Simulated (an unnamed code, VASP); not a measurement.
## Cross-check of Cs2CrF6 between VASP and the unnamed code

Wanted: the spread between two codes on one cell, functional and k mesh. The cell is generated by rule, not measured, and may not be a known phase. The two relaxations start from unlike cells of this crystal (the structure described is the unnamed code's start), so only their ends are compared.

Method: plane waves, with VASP 6.6.1 beside it; LDA, in the unnamed code.

The structure was built from a prototype and need not be the compound's stable phase.

**1. Set-up**

The structure is cubic, space group Fm-3m (No. 225). Conventional cell: a = 9.156 Å, b = 9.156 Å, c = 9.156 Å, α = 90.00°, β = 90.00°, γ = 90.00°. Nearest to Cs lie 12 F at 3.25 Å. Cr has 6 F at 1.98 Å nearest. Nearest to F lie 1 Cr at 1.98 Å and 4 Cs at 3.25 Å. Farther neighbours and most contacts between anions are not listed.

**2. The unnamed code: relaxation of cell and atoms, LDA**

The unnamed code runs on its default PAW (the set named soft_2) files.

The relaxed volume is the usual yardstick between codes: in a stiff, nearly cubic crystal its relative difference is about their pressure difference at one cell divided by the bulk modulus.

File input.yaml:

```yaml
crystal:
  lattice:
    - [0.0, 4.5782335655, 4.5782335655]
    - [4.5782335655, 0.0, 4.5782335655]
    - [4.5782335655, 4.5782335655, 0.0]
  atoms:
    - { symbol: Cs, position: [0.25, 0.25, 0.25] }
    - { symbol: Cs, position: [0.75, 0.75, 0.75] }
    - { symbol: Cr, position: [0.0, 0.0, 0.0] }
    - { symbol: F, position: [0.2162406059, 0.2162406059, 0.7837593941] }
    - { symbol: F, position: [0.7837593941, 0.7837593941, 0.2162406059] }
    - { symbol: F, position: [0.2162406059, 0.7837593941, 0.2162406059] }
    - { symbol: F, position: [0.7837593941, 0.2162406059, 0.7837593941] }
    - { symbol: F, position: [0.7837593941, 0.2162406059, 0.2162406059] }
    - { symbol: F, position: [0.2162406059, 0.7837593941, 0.7837593941] }
kpoints:
  mp_grid: { grid: [4, 4, 4] }
hamiltonian:
  xc: lda
scf:
  occupations: { method: fermi_dirac, width: 0.02 }
relax:
  f_tol: 0.01
  max_steps: 80
  cell: {}
```

Command:

```console
> dft run input.yaml --threads 4 --pin off --max-ram 14745MiB --backend cpu --events-out ev --progress --plain --runs-dir out
```

Numbers of over 12 decimals in the logs are rounded to 6 here.

Log:

```text
Engine: dft, aarch64-unknown-linux-gnu
Pseudopotentials: kind: paw
Pseudopotential: Cs, paw, valence charge 9, recommended cutoff 420 eV (normal), Cs.paw
Pseudopotential: Cr, paw, valence charge 14, recommended cutoff 420 eV (normal), Cr.paw
Pseudopotential: F, paw, valence charge 7, recommended cutoff 420 eV (normal), F.paw
Functional definition: SPW92
  exchange = slater_x
  correlation = pw_c
Crystal: 9 atoms, lattice volume = 191.922 Å³
Basis set: ecut = 420 eV, 3719 PW (Γ)
Bands: 46, of which v1, the nominal top of the filled ones, is band 37 counted from 1 (36 counted from 0)
Symmetry: 48 space group operations
Space group: Fm-3m (ITA 225), of the structure as read, at distance tolerance 5.8e-5 Å
k-points: 8 of 64
Non-local potential: Cs, projectors of the file, l = 0: 3, l = 1: 2, l = 2: 2, l = 3: 2
Non-local potential: Cr, projectors of the file, l = 0: 3, l = 1: 2, l = 2: 3, l = 3: 1
Non-local potential: F, projectors of the file, l = 0: 2, l = 1: 2, l = 2: 1
PAW form: soft (Blöchl's): semilocal exchange-correlation on the pseudo side does not see the compensation charge
PAW frozen core: Cs, regenerated for the run's functional, and the local potential with it (the file was generated under x = pbe(κ = 0.804, μ = 0.219515), c = pbe(β = 0.066725))
PAW frozen core: Cr, regenerated for the run's functional, and the local potential with it (the file was generated under x = pbe(κ = 0.804, μ = 0.219515), c = pbe(β = 0.066725))
PAW frozen core: F, regenerated for the run's functional, and the local potential with it (the file was generated under x = pbe(κ = 0.804, μ = 0.219515), c = pbe(β = 0.066725))
PAW one-centre angular grid: Cs, 194 points (default); XC on 64 Gauss nodes
PAW one-centre angular grid: Cr, 590 points (default); XC on 64 Gauss nodes
PAW one-centre angular grid: F, 110 points (default); XC on 64 Gauss nodes
Initial density: superposition of atomic densities (neutral atoms: chi_scale 0, normalization atom), corrected by the library's trained network
Initial wavefunctions: pseudopotential atomic-orbital guess
Functional: x = slater, c = lda
SCF iter   1: F=—  HF=-19100.927425 eV  |F-HF|=—  |Δ(HF+E_count)|=         —  Δρ=1.86e-2  dr2=6.27e-1  ethr=1.77e-3  ⟨swp⟩=6.5  Hψ=1425  notcnv=0
preconditioner: auto → LDOS  [metal: Δε(μ)=0.009 eV  Ē_g=12.255 eV  σ=0.020 eV  W_gap=0.11  n_scr=50 (ndim 8)  ℏωp=21.8 eV  f_vac=0.177  D(μ)=53.34/eV (n_scr^D=1138)  β→1.0]
SCF iter   2: F=—  HF=-19100.849740 eV  |F-HF|=—  |Δ(HF+E_count)|=   7.77e-2  Δρ=1.20e-2  dr2=2.51e-1  ethr=8.48e-4  ⟨swp⟩=2.0  Hψ=621  notcnv=0  defer=10
SCF iter   3: F=—  HF=-19100.836530 eV  |F-HF|=—  |Δ(HF+E_count)|=   1.32e-2  Δρ=8.73e-3  dr2=1.74e-1  ethr=3.39e-4  ⟨swp⟩=2.0  Hψ=410  notcnv=0  defer=12
SCF iter   4: F=—  HF=-19100.836161 eV  |F-HF|=—  |Δ(HF+E_count)|=   3.69e-4  Δρ=8.09e-3  dr2=1.60e-1  ethr=2.35e-4  ⟨swp⟩=2.2  Hψ=453  notcnv=0  defer=12
SCF iter   5: F=—  HF=-19100.833768 eV  |F-HF|=—  |Δ(HF+E_count)|=   2.39e-3  Δρ=7.43e-3  dr2=1.40e-1  ethr=2.16e-4  ⟨swp⟩=2.0  Hψ=448  notcnv=0  defer=12
SCF iter   6: F=—  HF=-19100.825099 eV  |F-HF|=—  |Δ(HF+E_count)|=   8.67e-3  Δρ=5.36e-3  dr2=6.36e-2  ethr=1.90e-4  ⟨swp⟩=2.0  Hψ=392  notcnv=0  defer=12
SCF iter   7: F=—  HF=-19100.817824 eV  |F-HF|=—  |Δ(HF+E_count)|=   7.27e-3  Δρ=1.73e-3  dr2=7.31e-3  ethr=8.59e-5  ⟨swp⟩=2.0  Hψ=376  notcnv=0  defer=12
SCF iter   8: F=—  HF=-19100.817061 eV  |F-HF|=—  |Δ(HF+E_count)|=   7.63e-4  Δρ=2.31e-4  dr2=6.43e-5  ethr=9.87e-6  ⟨swp⟩=2.1  Hψ=505  notcnv=0  defer=12
SCF iter   9: F=—  HF=-19100.817170 eV  |F-HF|=—  |Δ(HF+E_count)|=   1.10e-4  Δρ=5.78e-5  dr2=7.33e-6  ethr=8.69e-8  ⟨swp⟩=2.5  Hψ=596  notcnv=0  defer=12
SCF iter  10: F=—  HF=-19100.817170 eV  |F-HF|=—  |Δ(HF+E_count)|=   5.26e-7  Δρ=8.04e-6  dr2=1.12e-7  ethr=9.90e-9  ⟨swp⟩=2.0  Hψ=369  notcnv=0  defer=12
SCF iter  11: F=-19100.817170 eV  HF=-19100.817170 eV  |F-HF|=2.69e-10  |Δ(HF+E_count)|=   1.91e-8  Δρ=8.86e-7  dr2=1.31e-9  ethr=1.35e-10  ⟨swp⟩=4.0  Hψ=1190  notcnv=0
SCF 1 converged in 11 iterations: F = -19100.817170 eV  dr2 = 1.31e-9
  greatest PAW one-centre occupation: 1.000 electrons in one spin orbital (limit 2), on the Cr atom at site 2 (counted from 0), in its partial waves of l = 0
relax step   1: F+E_penalty+E_count = -19100.81716992 eV  Δ(F+E_penalty+E_count) = +0.000e0 eV  max|allowed force component| = 2.648e0 eV/Å  Δτ_max = 0.0000 Å  P = -11.082 GPa  Ω = 191.922 Å³  (11 SCF iters, dr2 threshold 1.00e-7 eV, accepted)
[...]
relax step  10: F+E_penalty+E_count = -19102.72018904 eV  Δ(F+E_penalty+E_count) = +1.137e-2 eV  max|allowed force component| = 9.418e-4 eV/Å  Δτ_max = 0.0000 Å  P = -0.129 GPa  Ω = 159.737 Å³  stress off target by 1.29e-1 GPa  SCF on the basis re-selected at this cell (its energy is not comparable with the rows above)  (9 SCF iters)
[...]
relax step  11: F+E_penalty+E_count = -19102.72333520 eV  Δ(F+E_penalty+E_count) = -3.146e-3 eV  max|allowed force component| = 1.826e-4 eV/Å  Δτ_max = 0.0026 Å  P = -0.004 GPa  Ω = 159.042 Å³  energy of the carried Pulay correction = +2.861e-3 eV  (8 SCF iters, dr2 threshold 4.17e-8 eV, accepted)
[...]
relax step  12: F+E_penalty+E_count = -19102.72208925 eV  Δ(F+E_penalty+E_count) = +1.246e-3 eV  max|allowed force component| = 1.221e-4 eV/Å  Δτ_max = 0.0000 Å  P = -0.016 GPa  Ω = 159.042 Å³  stress off target by 1.58e-2 GPa  SCF on the basis re-selected at this cell (its energy is not comparable with the rows above)  (8 SCF iters)
basis re-selected at this cell: Δ(F+E_penalty+E_count) = +1.246e-3 eV, ΔP = -0.011 GPa vs the last step (what re-selecting the basis moved, of the pressure what is left beyond the Pulay correction that the steps carried, after the strain that the cell walked since its last selection, with what the two solves' SCF thresholds leave and, on support functions, any second-order correction that the steps lacked; it is no m [...]
SCF converged after 8 iterations
Free energy (F): -19102.722089 eV
Harris-Foulkes:  -19102.722089 eV  (|F-HF|=7.28e-12)
Internal energy: -19102.668589 eV  (E = F + TS)
E sigma→0 (E₀):  -19102.695339 eV
Entropy (-TS):   -0.053500 eV (-5.944 meV/atom)
Fermi energy:    5.189374 eV
--- Per-component energies (eV) ---
  E_band       = -656.073312
  E_kinetic    = 1856.311513
  E_local      = -7878.658723  (includes V_loc(G=0)·N_el)
  E_nonlocal   = 600.164884
  E_hartree    = 3241.376684
  E_xc         = -952.462593
  E_vxc        = -1037.136859  (∫ρ·V_xc dr)
  E_paw        = -12066.565558  (= ΣΔE_a)
  E_vpaw       = -679.519540  (= ΣTr[D̂ρ^β])
  E_aug_tail   = 0.012216  (compensation charges beyond the density's cutoff)
  E_ewald      = -3904.432759
  E_core_change = 1.585748  (= ΣΔE_core)
  E_smearing   = -0.053500  (= −TS)
  E_closure    = 0.000000  (closes the sum)
  Σ components = -19102.722089   (vs F -19102.722089, Δ=0.00e0)
--- Forces (eV/Å), atoms counted from 1 ---
  atom   1  Cs     0.00000000     0.00000000     0.00000000
  atom   2  Cs    -0.00000000    -0.00000000    -0.00000000
  atom   3  Cr    -0.00000000    -0.00000000     0.00000000
  atom   4  F      0.00000000     0.00000000     0.00012214
  atom   5  F     -0.00000000    -0.00000000    -0.00012214
  atom   6  F      0.00000000     0.00012214     0.00000000
  atom   7  F     -0.00000000    -0.00012214    -0.00000000
  atom   8  F      0.00012214     0.00000000     0.00000000
  atom   9  F     -0.00012214    -0.00000000    -0.00000000
  max |Σ_I F_I| component: 5.50e-18 eV/Å
--- Stress (GPa, compression-positive) ---
       -0.015765       0.000000       0.000000
        0.000000      -0.015765       0.000000
        0.000000       0.000000      -0.015765
  P = ⅓ Tr σ = -0.0158 GPa (-0.158 kbar)
--- Relaxed structure (9 steps of the walk, 9 accepted, 3 SCFs on fresh bases) ---
  F+E_penalty+E_count = -19102.72208925 eV   max|allowed force component| = 1.221e-4 eV/Å   (the final SCF, on the basis selected at the relaxed cell)
  cell:  # Å, volume = 159.0416 Å³
    - [0, 4.300249, 4.300249]
    - [4.300249, 0, 4.300249]
    - [4.300249, 4.300249, 0]
  atoms:
    - { symbol: Cs, position: [0.25, 0.25, 0.25] }
    - { symbol: Cs, position: [0.75, 0.75, 0.75] }
    - { symbol: Cr, position: [-1.5215473082703216e-18, 5.045511394048148e-19, 2.1247720733736009e-19] }
    - { symbol: F, position: [0.210138, 0.210138, 0.789862] }
    - { symbol: F, position: [0.789862, 0.789862, 0.210138] }
    - { symbol: F, position: [0.210138, 0.789862, 0.210138] }
    - { symbol: F, position: [0.789862, 0.210138, 0.789862] }
    - { symbol: F, position: [0.789862, 0.210138, 0.210138] }
    - { symbol: F, position: [0.210138, 0.789862, 0.789862] }
```

The job ended after 11 s (4 threads of Arm Neoverse V2, shared host; peak memory 0.52 GiB).

Reading the cycles: dr2 is the Hartree energy of the density residual (eV), the measure of convergence; HF is the Harris–Foulkes estimate of the energy, which meets the free energy F at convergence.

[end of part 1 of 2]

[Lines on the potential files, build, host, timing and source positions are cut from VASP's logs without a mark.]

[Logs are printed without paths, hosts, clocks, repeated set-up lines and the standing remarks that a program may print on its own settings, such as how far it seeks lower states.]

[Hosts, paths, dates, database ids (printed as entryN), source tags and the programs' standing remarks are cut or masked in the printed files.]

[VASP runs that did not converge can be left out without a line of their own.]
